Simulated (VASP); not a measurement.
Method: PBE GGA, VASP's PBE PAW potentials (set 64) (plane waves; VASP).

A VASP calculation is set up with these files.

### POSCAR
```
HgS
1
    0.0000000000     2.9250000000     2.9250000000
    2.9250000000     0.0000000000     2.9250000000
    2.9250000000     2.9250000000     0.0000000000
Hg S
1 1
Direct
  0.0000000000   0.0000000000   0.0000000000
  0.2500000000   0.2500000000   0.2500000000
```

**KPOINTS**
```
Automatic mesh
0
gamma
  7 7 7
0 0 0
```

INCAR:
```
SYSTEM = HgS
PREC = Accurate
ENCUT = 400
EDIFF = 1E-6
NELM = 100
ALGO = Normal
LREAL = .FALSE.
LASPH = .TRUE.
ISMEAR = 0
SIGMA = 0.05
GGA = PE
LMAXMIX = 6
LWAVE = .FALSE.
LCHARG = .FALSE.
ISIF = 2
ADDGRID = .TRUE.
```

POTCAR, in this order: Hg S (PBE.64 set). Program: vasp_std.

What VASP printed:

File OSZICAR:
```
       N       E                     dE             d eps       ncg     rms          rms(c)
DAV:   1     0.993638376362E+02    0.99364E+02   -0.77982E+03   536   0.101E+03
DAV:   2    -0.100826363295E+01   -0.10037E+03   -0.95077E+02   610   0.264E+02
DAV:   3    -0.491991941463E+01   -0.39117E+01   -0.38980E+01   615   0.544E+01
DAV:   4    -0.494974060091E+01   -0.29821E-01   -0.29814E-01   590   0.488E+00
DAV:   5    -0.495017637581E+01   -0.43577E-03   -0.43577E-03   620   0.579E-01    0.111E+01
DAV:   6    -0.450871696043E+01    0.44146E+00   -0.92926E-01   785   0.151E+01    0.834E+00
DAV:   7    -0.450091957481E+01    0.77974E-02   -0.19964E-01   535   0.370E+00    0.368E+00
DAV:   8    -0.449889466571E+01    0.20249E-02   -0.23777E-02   570   0.231E+00    0.319E-01
DAV:   9    -0.449852143059E+01    0.37324E-03   -0.36312E-03   610   0.105E+00    0.116E-01
DAV:  10    -0.449852192449E+01   -0.49390E-06   -0.30249E-04   555   0.250E-01    0.666E-02
DAV:  11    -0.449852721078E+01   -0.52863E-05   -0.29397E-05   590   0.456E-02    0.700E-02
DAV:  12    -0.449852793677E+01   -0.72599E-06   -0.74552E-06   535   0.241E-02
   1 F= -.44985279E+01 E0= -.44984155E+01  d E =-.224872E-03
```

**OUTCAR**
```
------------------------ aborting loop because EDIFF is reached ----------------------------------------
  FORCE on cell =-STRESS in cart. coord.  units (eV):
  Direction    XX          YY          ZZ          XY          YZ          ZX
  --------------------------------------------------------------------------------------
  Total        1.4804726      1.4804726      1.4804726     -0.0000000     -0.0000000     -0.0000000
  in kB       47.3918163     47.3918163     47.3918163     -0.0000000     -0.0000000     -0.0000000
  external PRESSURE =      47.3918163 kB  Pullay stress =       0.0000000 kB
  volume of cell :       50.05
      direct lattice vectors                 reciprocal lattice vectors
     0.000000000  2.925000000  2.925000000    -0.170940171  0.170940171  0.170940171
     2.925000000  0.000000000  2.925000000     0.170940171 -0.170940171  0.170940171
     2.925000000  2.925000000  0.000000000     0.170940171  0.170940171 -0.170940171
  FREE ENERGIE OF THE ION-ELECTRON SYSTEM (eV)
  ---------------------------------------------------
  free  energy   TOTEN  =        -4.4985279368 eV

  energy  without entropy=       -4.4983030646  energy(sigma->0) =       -4.49841550
```
(Selected blocks of OUTCAR.)

The compound is HgS in the zinc blende structure, metacinnabar; cinnabar is the stable form. The cell was not relaxed at this level. The run is one of a series of settings (ADDGRID = .TRUE. against the base run), some of them coarse on purpose.
